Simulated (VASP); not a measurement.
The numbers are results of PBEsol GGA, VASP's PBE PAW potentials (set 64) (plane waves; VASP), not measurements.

VASP ran on this input.

### KPOINTS
```
k-points along high-symmetry lines
30
Line-mode
Reciprocal
  0.000000   0.000000   0.000000 ! GAMMA
  0.500000   0.000000   0.000000 ! M

  0.500000   0.000000   0.000000 ! M
  0.333333   0.333333   0.000000 ! K

  0.333333   0.333333   0.000000 ! K
  0.000000   0.000000   0.000000 ! GAMMA
```

File POSCAR:
```
Sb
1
    4.9544047345    -0.0000000486    -0.0000000000
   -2.4772029238     4.2906406391    -0.0000000000
   -0.0000000000     0.0000000000    15.1129003015
Sb
2
Direct
  0.0000000000   0.0000000000   0.5000000000
  0.6666670000   0.3333330000   0.5000000000
```

### INCAR
```
! general
SYSTEM   =  Sb
PREC     =  Accurate
ENCUT    =  400
LREAL    =  F
LASPH    =  T
ICHARG   =  11

! electronic loop
EDIFF    =  1E-7
NELM     =  100
ALGO     =  Normal
LMAXMIX  =  4

! smearing
ISMEAR   =  0
SIGMA    =  0.05

! functional
GGA      =  PS

! output
LWAVE    =  F
LCHARG   =  F
LORBIT   =  11
```

POTCAR, in this order: Sb (PBE.64 set). Program: vasp_std. Read from the step before: CHGCAR.

Output

File OSZICAR:
```
       N       E                     dE             d eps       ncg     rms          rms(c)
DAV:   1     0.464226610269E+02    0.46423E+02   -0.23419E+03  1620   0.561E+02
DAV:   2    -0.421382513229E+01   -0.50636E+02   -0.48460E+02  2575   0.909E+01
DAV:   3    -0.756073673176E+01   -0.33469E+01   -0.33276E+01  2094   0.327E+01
DAV:   4    -0.761629982960E+01   -0.55563E-01   -0.55505E-01  2252   0.529E+00
DAV:   5    -0.761719134588E+01   -0.89152E-03   -0.89147E-03  2348   0.698E-01
DAV:   6    -0.761721089955E+01   -0.19554E-04   -0.19554E-04  2521   0.781E-02
DAV:   7    -0.761721124120E+01   -0.34165E-06   -0.34153E-06  2514   0.856E-03
DAV:   8    -0.761721124849E+01   -0.72899E-08   -0.71514E-08  2532   0.102E-03
   1 F= -.76172112E+01 E0= -.76161281E+01  d E =-.216633E-02
```

File OUTCAR:
```
 val. band max:       -2.5773550398   @ k =   0.4310   0.1379   0.0000

 cond. band min:      -2.5594296834   @ k =   0.4368   0.1264   0.0000



 k-point     1 :       0.0000    0.0000    0.0000
  band No.  band energies     occupation
      1     -13.6587      2.00000
      2      -7.7718      2.00000
      3      -5.0904      2.00000
      4      -5.0903      2.00000
      5      -4.9269      2.00000
      6      -1.0048      0.00000
      7      -1.0048      0.00000
      8      -0.1350      0.00000
      9       0.9722      0.00000

 k-point     2 :       0.0172    0.0000    0.0000
  band No.  band energies     occupation
      1     -13.6567      2.00000
      2      -7.7865      2.00000
      3      -5.0938      2.00000
      4      -5.0766      2.00000
      5      -4.9249      2.00000
      6      -1.0061      0.00000
      7      -0.9970      0.00000
      8      -0.1416      0.00000
      9       0.9753      0.00000

 k-point     3 :       0.0345    0.0000    0.0000
  band No.  band energies     occupation
      1     -13.6505      2.00000
      2      -7.8295      2.00000
      3      -5.1041      2.00000
      4      -5.0367      2.00000
      5      -4.9187      2.00000
      6      -1.0095      0.00000
      7      -0.9736      0.00000
      8      -0.1614      0.00000
      9       0.9844      0.00000

 k-point     4 :       0.0517    0.0000    0.0000
  band No.  band energies     occupation
      1     -13.6403      2.00000
      2      -7.8983      2.00000
      3      -5.1210      2.00000
      4      -4.9734      2.00000
      5      -4.9086      2.00000
      6      -1.0144      0.00000
      7      -0.9350      0.00000
      8      -0.1939      0.00000
      9       0.9995      0.00000

 k-point     5 :       0.0690    0.0000    0.0000
  band No.  band energies     occupation
      1     -13.6260      2.00000
      2      -7.9889      2.00000
      3      -5.1439      2.00000
      4      -4.8943      2.00000
...
```

The density is held fixed in this step, so its total energy and stress have no physical meaning. The cell holds a wide vacuum, so values per volume refer to the whole cell. Unless said otherwise, spin-orbit coupling is left out, though it shifts the bands of the heavy elements here.

The cell is a hypothetical, perfectly flat honeycomb sheet of Sb with vacuum, built from a generated structure; the known antimonene sheet is buckled, and its bands differ. The small distance between the printed band edges is less than the smearing width and comes from separate points on the path, so it is no evidence of a gap.
